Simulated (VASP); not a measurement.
Given:

```xyz
1
Lattice="-1.5651 1.5651 1.5651 1.5651 -1.5651 1.5651 1.5651 1.5651 -1.5651" Properties=species:S:1:pos:R:3 pbc="T T T"
Mo     0.0000     0.0000     0.0000
```

Method: PBEsol GGA, VASP's PBE PAW potentials (set 64) (plane waves; VASP). Run with 480 eV cut-off, 20×20×20 Γ-centred mesh, first-order Methfessel-Paxton smearing of 0.10 eV, potentials Mo_sv.

Stress in GPa, positive for a compressed cell; the cube axes lie along x, y and z, and the ions stay on their sites.

```
strain          σxx    σyy    σzz
------------  -----  -----  -----
none           0.57   0.57   0.57
εzz = +0.5 %  -0.33  -0.33  -1.83
εzz = -0.5 %   1.47   1.47   3.05
εzz = +1.0 %  -1.20  -1.20  -4.16
εzz = -1.0 %   2.39   2.39   5.62
εzz = +1.5 %  -2.05  -2.05  -6.44
εzz = -1.5 %   3.33   3.33   8.29
εzz = +2.0 %  -2.86  -2.86  -8.67
εzz = -2.0 %   4.29   4.29  11.05
```

**Question.** Fit C11 and C12 to these rows, and predict the stress for εzz = -3.0 %.

**Answer.** Least squares on Δσ_i = −C11 ε_i − C12 (ε_j + ε_k) over all components shown gives C11 = 492 GPa and C12 = 179 GPa, and so σxx, σyy, σzz = 5.94, 5.94, 15.32 GPa. The run gave 6.27, 6.27, 16.86 GPa; the difference holds the non-linear terms and numerical noise.

Left out are shears, moved atoms, failed runs and, from the fit, strains over 2.5 %.

The compound is Mo in the bcc structure.
